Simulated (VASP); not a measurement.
# 1T-SnS2 monolayer and its bilayer

What are the lattice, gap and band positions of 1T-SnS2 monolayer, and what does a second sheet change?

Method: PBE with D3(BJ); plane waves and PAW (Sn, S), in the first sound run; inputs show where later runs differ, in VASP 6.6.1.

Report form: the programs' logs are mostly left out.

**1. The structure**

The cell holds 3 atoms: 1 Sn and 2 S. Cell: a = 3.661 Å, b = 3.661 Å, c = 22.000 Å, α = 90.0°, β = 90.0°, γ = 120.0°. Vacuum lies along c.

Structure file:

```xyz
3
Lattice="3.6605 0.0000 0.0000 -1.8303 3.1701 0.0000 0.0000 0.0000 22.0000" Properties=species:S:1:pos:R:3
Sn    0.0000    0.0000   11.0000
S     0.0000    2.1134    9.5155
S     1.8303    1.0567   12.4845
```

**2. A second relaxation**

The plane waves were chosen for the start cell, so the relaxation is repeated from its end.

File INCAR:

```
SYSTEM = SnS2
PREC = Normal
ENCUT = 350
EDIFF = 1E-06
NELM = 120
ISMEAR = 0
SIGMA = 0.03
LREAL = .FALSE.
ALGO = Normal
GGA = PE
IVDW = 12
NBANDS = 14
LORBIT = 11
LWAVE = .FALSE.
LCHARG = .FALSE.
KPAR = 4
IBRION = 2
NSW = 30
ISIF = 3
EDIFFG = -0.015
POTIM = 0.4
IDIPOL = 3
LDIPOL = .TRUE.
DIPOL = 0.5 0.5 0.5
LATTICE_CONSTRAINTS = .TRUE. .TRUE. .FALSE.
```

File POSCAR:

```
SnS2
1.0
    3.6605172478      0.0000000000      0.0000000000
   -1.8302586239      3.1701009276      0.0000000000
    0.0000000000      0.0000000000     22.0000000000
Sn S
1 2
Direct
    0.0000000000      0.0000000000      0.5000000000
    0.3333333333      0.6666666667      0.4325208170
    0.6666666667      0.3333333333      0.5674791830
```

File KPOINTS:

```
Automatic mesh
0
Gamma
9 9 1
0 0 0
```

Potentials, in the order of the species: Sn and S (PBE family, release 64).

The run is started by

```console
$ mpirun -np 4 vasp_std
```

Run time: 5.2 s. Hardware: 4 MPI ranks of Intel Xeon 6975P-C (Granite Rapids), shared host; peak memory 0.76 GiB.

The gap is read on the k-mesh alone, so it is an upper bound where the band edges lie off the mesh. The data set Sn keeps the semicore shell frozen, which is cheaper and a little less accurate. The run keeps the 12 symmetry operations of its start, so it cannot find a distortion of lower symmetry.

Little changed from the start: no atom moved by 0.005 Å and no cell edge by 0.1 %.

This step gave:

- electronic cycles: 20
- electrons: 16
- free energy (TOTEN): -13.94 eV
- Fermi energy: -3.853 eV
- metallic: no
- dipole moment: 0, 0, 0 e·Å
- gap on the k-mesh: 1.641 eV
- least direct gap on the k-mesh: 1.891 eV

The start already met the threshold, so nothing moved.

**3. Potential and states of the slab**

A static run writes the electrostatic potential without exchange and correlation (LVHAR), which is flat in the vacuum and gives the level to count from. The dipole correction cancels the field that unlike faces would set up across the vacuum.

File INCAR:

```
SYSTEM = SnS2
PREC = Normal
ENCUT = 350
EDIFF = 1E-06
NELM = 120
ISMEAR = 0
SIGMA = 0.03
LREAL = .FALSE.
ALGO = Fast
GGA = PE
IVDW = 12
NBANDS = 14
LORBIT = 11
LWAVE = .FALSE.
LCHARG = .TRUE.
IDIPOL = 3
LDIPOL = .TRUE.
DIPOL = 0.5 0.5 0.5
LVHAR = .TRUE.
LVACPOTAV = .TRUE.
NEDOS = 1500
LELF = .TRUE.
```

POSCAR is that of step 2.

KPOINTS is that of step 2.

File KPOINTS_OPT:

```
Line mode
14
Line-mode
Reciprocal
  0.00000000   0.00000000   0.00000000 GAMMA
  0.50000000   0.00000000   0.00000000 M

  0.50000000   0.00000000   0.00000000 M
  0.33333333   0.33333333   0.00000000 K

  0.33333333   0.33333333   0.00000000 K
  0.00000000   0.00000000   0.00000000 GAMMA
```

The run is started by

```console
$ mpirun -np 4 vasp_std
```

Wall time 8.8 s (4 MPI ranks); peak memory 0.56 GiB.

This step gave:

```yaml
electronic_cycles: 18
fermi_energy: -3.897 eV
least_gap_on_mesh_and_path: 1.577 eV
least_direct_gap_on_mesh_and_path: 1.843 eV
vacuum_levels: 2.717, 2.717 eV
ionisation_potentials_of_the_upper_and_lower_face: 6.755, 6.755 eV
electron_affinities_of_the_upper_and_lower_face: 5.178, 5.178 eV
```

Electronic bands along the path, in eV, zero at the valence-band top; v1 is the highest filled band, c1 the lowest empty one:

```
          point     v4     v3     v2     v1    c1    c2    c3    c4
              Γ  -0.46  -0.46  -0.09  -0.09  2.46  3.88  5.49  5.49
0.46 of the way  -1.58  -1.45  -0.66  -0.05  2.72  4.91  6.14  6.37
              M  -2.20  -2.04  -0.53  -0.27  1.58  4.80  6.32  6.35
0.54 of the way  -3.10  -2.39  -0.76  -0.49  2.39  5.89  6.16  6.75
              K  -3.55  -3.13  -0.67  -0.67  2.66  6.13  6.13  7.58
0.46 of the way  -2.76  -1.42  -0.90  -0.33  2.87  5.63  6.07  6.45
              Γ  -0.46  -0.46  -0.09  -0.09  2.46  3.88  5.49  5.49
```

Of the projections kept (Sn, S), the largest for each band there; the rest of the weight can lie on other orbitals:

```
point      v4      v3      v2      v1       c1       c2       c3       c4
    Γ  S 0.76  S 0.76  S 0.85  S 0.85   S 0.54  Sn 0.74  Sn 0.87  Sn 0.87
    M  S 0.59  S 0.70  S 0.88  S 0.87  Sn 0.55  Sn 0.61  Sn 0.82  Sn 0.69
    K  S 0.59  S 0.54  S 0.89  S 0.89   S 0.57  Sn 0.55  Sn 0.55  Sn 0.66
    Γ  S 0.76  S 0.76  S 0.85  S 0.85   S 0.54  Sn 0.74  Sn 0.87  Sn 0.87
```

Zero at the Fermi level. The planar average of the electrostatic potential by height:

```
height (Å)  planar average of the electrostatic potential (eV)
         0                                                6.61
         1                                                6.61
         2                                                6.61
         3                                                6.61
         4                                                6.61
         5                                                6.61
         6                                                6.61
         7                                                6.60
         8                                                6.26
         9                                               -1.60
        10                                               -6.57
        11                                               -8.57
        12                                               -6.57
        13                                               -1.60
        14                                                6.26
        15                                                6.60
        16                                                6.61
        17                                                6.61
        18                                                6.61
        19                                                6.61
        20                                                6.61
        21                                                6.61
```

Density of states in the PAW spheres, an atom over height of the layer and energy from the Fermi level.

Ten even steps from '_' (0.00 states/eV) to '@' (1.39 states/eV), each cell a mean:
```
______
..__..
##::##
@@--@@
::__::
::::::
::::::
------
--==--
..::..
..::..
..::..
..::..
______
__..__
__::__
__::__
__::__
__==__
__==__
______
______
```
Columns: height of the layer (Å) from 9.5 to 12.5; rows upwards: energy from the Fermi level (eV) from -7.9 to 0.5.

ELF in the ca plane at fractional y = 0.000, with atoms of Sn within 0.2 Å of it. It is the smooth field of the valence electrons, not physical close to the nuclei.

Ten even steps from '0' (0.00) to '9' (0.76), each cell a mean:
```
00000000000000000000269999962100000000000000
00000000000000000012468999864210000000000000
00000000000000001356777777777653100000000000
00000000000010014689987434789986410000000000
00000000000000125899996313689998531000000000
00000000000000024799996323689997520000000000
00000000000000012567887656788775210000000000
00000000000000000124568888865431000000000000
00000000000000000001369999963100000000000000
00000000000000000000269999962000000000000000
```
Columns run along c (16.0 Å, from fractional 0.10 to 0.83 of the cell), rows up along a (3.7 Å). Atoms in or near the plane, at fractional coordinates: Sn at (0.50, 0.00).

Valence density in the ca plane at fractional y = 0.000, with atoms of Sn within 0.2 Å of it. It is the smooth field of the valence electrons, not physical close to the nuclei.

Values in e/Å³, 6 rows by 16 columns, each cell a mean:
```
0.00 0.00 0.00 0.00 0.00 0.00 0.02 0.13 0.11 0.15 0.10 0.02 0.00 0.00 0.00 0.00
0.00 0.00 0.00 0.00 0.00 0.01 0.06 0.21 0.23 0.24 0.18 0.04 0.00 0.00 0.00 0.00
0.00 0.00 0.00 0.00 0.00 0.01 0.12 0.33 0.18 0.22 0.31 0.07 0.00 0.00 0.00 0.00
0.00 0.00 0.00 0.00 0.00 0.01 0.10 0.30 0.19 0.22 0.28 0.07 0.00 0.00 0.00 0.00
0.00 0.00 0.00 0.00 0.00 0.00 0.04 0.17 0.22 0.23 0.14 0.03 0.00 0.00 0.00 0.00
0.00 0.00 0.00 0.00 0.00 0.00 0.02 0.12 0.06 0.11 0.09 0.01 0.00 0.00 0.00 0.00
```
Columns run along c (16.0 Å, from fractional 0.10 to 0.83 of the cell), rows up along a (3.7 Å). Atoms in or near the plane, at fractional coordinates: Sn at (0.50, 0.00).

The map of layer states is cut here 0.5 eV above the Fermi level, so it leaves out the states above that.

The vacuum level lies 6.76 eV above the highest filled level at the upper face; both faces agree, as the slab has next to no dipole.

The program found no field-free point at its default tolerance, but its printed level agrees with the flat part of the planar average.

**4. The slab in a field, field -0.1**

A field across the slab, with the atoms held, gives the electronic response: the dipole changes linearly with the field, and the energy has a linear term from the slab's own dipole and a quadratic one from its polarisability.

File INCAR:

```
SYSTEM = SnS2
PREC = Normal
ENCUT = 350
EDIFF = 1E-06
NELM = 120
ISMEAR = 0
SIGMA = 0.03
LREAL = .FALSE.
ALGO = Fast
GGA = PE
IVDW = 12
NBANDS = 14
LORBIT = 11
LWAVE = .FALSE.
LCHARG = .FALSE.
KPAR = 4
IDIPOL = 3
LDIPOL = .TRUE.
DIPOL = 0.5 0.5 0.5
EFIELD = -0.1
```

POSCAR is that of step 3.

KPOINTS is that of step 3.

The run is started by

```console
$ mpirun -np 4 vasp_std
```

The job ended after 4.8 s (4 MPI ranks; peak memory 0.75 GiB; 16 s of CPU time).

Numbers from this step:

```yaml
electronic_cycles: 20
fermi_energy: -3.890 eV
dipole_moment: 0, 0, -0.03058 e·Å
```

VASP counts the dipole in electrons times Å, so a positive number points the physical dipole along −c. A positive EFIELD is likewise a physical field along −c.

Energy at zero smearing: -13.93771 eV.

**5. The slab in a field, field 0.1**

Changes to INCAR since step 4:

```diff
@@ -19,2 +19,2 @@
 DIPOL = 0.5 0.5 0.5
-EFIELD = -0.1
+EFIELD = 0.1
```

POSCAR is that of step 4.

KPOINTS is that of step 4.

The run is started by

```console
$ mpirun -np 4 vasp_std
```

Elapsed: 4.4 s, on 4 MPI ranks; peak memory 0.72 GiB; 15 s of CPU time.

Numbers from this step:

```
Fermi energy  : -3.888 eV
dipole moment : 0, 0, 0.03058 e·Å
```

Energy at zero smearing: -13.93771 eV.

**6. With spin-orbit coupling**

This step: PBE with D3(BJ), spin-orbit coupling; plane waves and PAW (Sn, S) (VASP 6.6.1).

For heavy elements spin-orbit coupling shifts the highest filled levels.

Changes to INCAR since step 5:

```diff
@@ -11,4 +11,8 @@
 IVDW = 12
-NBANDS = 14
-LORBIT = 11
+LNONCOLLINEAR = .TRUE.
+MAGMOM = 0 0 0 0 0 0 0 0 0
+NBANDS = 28
+GGA_COMPAT = .FALSE.
+LASPH = .TRUE.
+LSORBIT = .TRUE.
 LWAVE = .FALSE.
@@ -19,2 +23 @@
 DIPOL = 0.5 0.5 0.5
-EFIELD = 0.1
```

POSCAR is that of step 5.

KPOINTS is that of step 5.

KPOINTS_OPT is that of step 3.

The run is started by

```console
$ mpirun -np 4 vasp_ncl
```

Run time: 39 s. Hardware: 4 MPI ranks; peak memory 1.6 GiB.

LASPH is switched on together with spin-orbit coupling, so the change from the scalar run holds both.

Numbers from this step:

```yaml
electronic_cycles: 21
free_energy_toten: -13.97 eV
fermi_energy: -3.877 eV
least_gap_on_mesh_and_path: 1.579 eV
least_direct_gap_on_mesh_and_path: 1.844 eV
dipole_moment: 0, 0, 0 e·Å
```

On-site spin-orbit energy by atom:

```
atom  on-site spin-orbit energy (eV)
 Sn1                         -0.0499
  S2                         -0.0022
  S3                         -0.0022
```

Electronic bands along the path, in eV, zero at the valence-band top; v1 is the highest filled band, c1 the lowest empty one:

```
          point     v4     v3     v2     v1    c1    c2    c3    c4
              Γ  -0.12  -0.12  -0.07  -0.07  2.47  2.47  3.84  3.84
0.46 of the way  -0.66  -0.66  -0.05  -0.05  2.72  2.72  4.88  4.88
              M  -0.53  -0.53  -0.26  -0.26  1.58  1.58  4.78  4.78
0.54 of the way  -0.77  -0.77  -0.49  -0.49  2.40  2.40  5.84  5.84
              K  -0.68  -0.68  -0.67  -0.67  2.66  2.66  6.02  6.02
0.46 of the way  -0.90  -0.90  -0.33  -0.33  2.87  2.87  5.58  5.58
              Γ  -0.12  -0.12  -0.07  -0.07  2.47  2.47  3.84  3.84
```

**7. A rigid stacking**

This step: PBE with D3(BJ); plane waves and PAW (Sn, S) (VASP 6.6.1).

System of this step: bilayer of 1T-SnS2 monolayer. The cell holds 6 atoms: 2 Sn and 4 S. Its edges and angles: a = 3.661 Å, b = 3.661 Å, c = 26.038 Å, α = 90.0°, β = 90.0°, γ = 120.0°. upper sheet same orientation, shifted by (0.00, 0.00). Vacuum lies along c.

Two rigid sheets are set at a typed distance in several high-symmetry stackings, to find where to start. The upper sheet is shifted or turned in the plane and never flipped over.

File INCAR:

```
SYSTEM = SnS2
PREC = Normal
ENCUT = 350
EDIFF = 1E-05
NELM = 120
ISMEAR = 0
SIGMA = 0.03
LREAL = .FALSE.
ALGO = Fast
GGA = PE
IVDW = 12
NBANDS = 22
LORBIT = 11
LWAVE = .FALSE.
LCHARG = .FALSE.
KPAR = 4
IDIPOL = 3
LDIPOL = .TRUE.
DIPOL = 0.5 0.5 0.5
```

File POSCAR:

```
SnS2
1.0
    3.6605172478      0.0000000000      0.0000000000
   -1.8302586239      3.1701009276      0.0000000000
    0.0000000000      0.0000000000     26.0381681040
Sn S
2 4
Direct
    0.0000000000      0.0000000000      0.3834579300
    0.0000000000      0.0000000000      0.6165420700
    0.3333333300      0.6666666700      0.3264438600
    0.6666666700      0.3333333300      0.4404720000
    0.3333333300      0.6666666700      0.5595280000
    0.6666666700      0.3333333300      0.6735561400
```

KPOINTS is that of step 6.

The run is started by

```console
$ mpirun -np 4 vasp_std
```

Elapsed: 6 s, on 4 MPI ranks; peak memory 0.84 GiB; 22 s of CPU time.

Numbers from this step:

| Item | Value |
| --- | --- |
| electronic cycles | 17 |
| electrons | 32 |
| free energy (TOTEN) | -28.09 eV |
| Fermi energy | -1.974 eV |
| gap on the k-mesh | 1.579 eV |
| least direct gap on the k-mesh | 1.797 eV |

Energy at zero smearing: -28.08611 eV.

**8. A rigid stacking**

INCAR is that of step 7.

File POSCAR:

```
SnS2
1.0
    3.6605172478      0.0000000000      0.0000000000
   -1.8302586239      3.1701009276      0.0000000000
    0.0000000000      0.0000000000     26.0381681040
Sn S
2 4
Direct
    0.0000000000      0.0000000000      0.3834579300
    0.3333333300      0.6666666700      0.6165420700
    0.3333333300      0.6666666700      0.3264438600
    0.6666666700      0.3333333300      0.4404720000
    0.6666666700      0.3333333300      0.5595280000
    0.0000000000      1.0000000000      0.6735561400
```

KPOINTS is that of step 7.

The run is started by

```console
$ mpirun -np 4 vasp_std
```

Run time: 5.8 s. Hardware: 4 MPI ranks; peak memory 0.83 GiB; 21 s of CPU time.

Energy at zero smearing: -27.92802 eV.

**9. A rigid stacking**

INCAR is that of step 8.

File POSCAR:

```
SnS2
1.0
    3.6605172478      0.0000000000      0.0000000000
   -1.8302586239      3.1701009276      0.0000000000
    0.0000000000      0.0000000000     26.0381681040
Sn S
2 4
Direct
    0.0000000000      0.0000000000      0.3834579300
    0.6666666700      0.3333333300      0.6165420700
    0.3333333300      0.6666666700      0.3264438600
    0.6666666700      0.3333333300      0.4404720000
    1.0000000000      0.0000000000      0.5595280000
    0.3333333300      0.6666666700      0.6735561400
```

KPOINTS is that of step 8.

The run is started by

```console
$ mpirun -np 4 vasp_std
```

Wall time 5.2 s (4 MPI ranks); peak memory 0.83 GiB.

Energy at zero smearing: -28.07541 eV.

**10. A rigid stacking**

INCAR is that of step 9.

File POSCAR:

```
SnS2
1.0
    3.6605172478      0.0000000000      0.0000000000
   -1.8302586239      3.1701009276      0.0000000000
    0.0000000000      0.0000000000     26.0381681040
Sn S
2 4
Direct
    0.0000000000      0.0000000000      0.3834579300
    0.0000000000      0.0000000000      0.6165420700
    0.3333333300      0.6666666700      0.3264438600
    0.6666666700      0.3333333300      0.4404720000
    0.6666666700      0.3333333300      0.5595280000
    0.3333333300      0.6666666700      0.6735561400
```

KPOINTS is that of step 9.

The run is started by

```console
$ mpirun -np 4 vasp_std
```

Elapsed: 6 s, on 4 MPI ranks; peak memory 0.84 GiB; 21 s of CPU time.

Energy at zero smearing: -27.91665 eV.

**11. A rigid stacking**

INCAR is that of step 10.

File POSCAR:

```
SnS2
1.0
    3.6605172478      0.0000000000      0.0000000000
   -1.8302586239      3.1701009276      0.0000000000
    0.0000000000      0.0000000000     26.0381681040
Sn S
2 4
Direct
    0.0000000000      0.0000000000      0.3834579300
    0.3333333300      0.6666666700      0.6165420700
    0.3333333300      0.6666666700      0.3264438600
    0.6666666700      0.3333333300      0.4404720000
    0.0000000000      1.0000000000      0.5595280000
    0.6666666700      0.3333333300      0.6735561400
```

KPOINTS is that of step 10.

The run is started by

```console
$ mpirun -np 4 vasp_std
```

The job ended after 5.6 s (4 MPI ranks; peak memory 0.84 GiB; 20 s of CPU time).

Energy at zero smearing: -28.08436 eV.

**12. Relaxing the bilayer**

The lowest stacking relaxes at the monolayer's lattice.

Changes to INCAR since step 11:

```diff
@@ -3,3 +3,3 @@
 ENCUT = 350
-EDIFF = 1E-05
+EDIFF = 1E-06
 NELM = 120
@@ -16,2 +16,8 @@
 KPAR = 4
+IBRION = 2
+NSW = 50
+ISIF = 2
+EDIFFG = -0.015
+POTIM = 0.4
+MAXMIX = 40
 IDIPOL = 3
```

File POSCAR:

```
SnS2
1.0
    3.6605172478      0.0000000000      0.0000000000
   -1.8302586239      3.1701009276      0.0000000000
    0.0000000000      0.0000000000     26.0381681040
Sn S
2 4
Direct
    0.0000000000      0.0000000000      0.3834579300
    0.0000000000      0.0000000000      0.6165420700
    0.3333333300      0.6666666700      0.3264438600
    0.6666666700      0.3333333300      0.4404720000
    0.3333333300      0.6666666700      0.5595280000
    0.6666666700      0.3333333300      0.6735561400
```

KPOINTS is that of step 11.

The run is started by

```console
$ mpirun -np 4 vasp_std
```

Wall time 53 s (4 MPI ranks); peak memory 0.89 GiB.

The steps of the relaxation:

```
step  energy less that of the first step (eV)  largest force (eV/Å)
   1                                   0.0000                0.0315
   2                                  -0.0001                0.0236
   3                                  -0.0003                0.0433
   4                                  -0.0003                0.0919
   5                                  -0.0004                0.0673
   6                                  -0.0004                0.0661
   7                                  -0.0006                0.0649
   8                                  -0.0008                0.0659
   9                                  -0.0012                0.0707
  10                                  -0.0019                0.0765
  11                                  -0.0030                0.0825
  12                                  -0.0043                0.0990
  13                                  -0.0052                0.0876
  14                                  -0.0071                0.0418
  15                                  -0.0081                0.0554
  16                                  -0.0082                0.0329
  17                                  -0.0083                0.0234
  18                                  -0.0083                0.0221
  19                                  -0.0083                0.0210
  20                                  -0.0084                0.0140
```

The atoms that moved most (Å):

```
atom     dx     dy      dz  length
  S3  0.000  0.000   0.114   0.114
  S6  0.000  0.000  -0.114   0.114
 Sn2  0.000  0.000  -0.113   0.113
 Sn1  0.000  0.000   0.113   0.113
  S5  0.000  0.000  -0.109   0.109
  S4  0.000  0.000   0.109   0.109
```

Final coordinates:

```xyz
6
Lattice="3.6605 0.0000 0.0000 -1.8303 3.1701 0.0000 0.0000 0.0000 26.0382" Properties=species:S:1:pos:R:3
Sn    0.0000    0.0000   10.0974
Sn    0.0000    0.0000   15.9408
S     0.0000    2.1134    8.6135
S     1.8303    1.0567   11.5781
S     0.0000    2.1134   14.4601
S     1.8303    1.0567   17.4246
```

This step gave:

```yaml
electronic_cycles: 156
free_energy_toten: -28.09 eV
fermi_energy: -2.002 eV
dipole_moment: 0, 0, 0 e·Å
gap_on_the_k_mesh: 1.581 eV
least_direct_gap_on_the_k_mesh: 1.783 eV
```

The run ended after 20 ionic steps, 0.008 eV below its first step, once the forces on the free atoms met EDIFFG = -0.015.

[end of part 1 of 3]

[Lines on the potential files, build, host, timing and source positions are cut from VASP's logs without a mark.]

[Logs are printed without paths, hosts, clocks, repeated set-up lines and the standing remarks that a program may print on its own settings, such as how far it seeks lower states.]

[Hosts, paths, dates, database ids (printed as entryN), source tags and the programs' standing remarks are cut or masked in the printed files.]

[Runs that stopped without an error message from VASP are left out.]

[In band tables of VASP the shares of atoms and orbitals are scaled to a sum of 1 inside the atoms' spheres.]
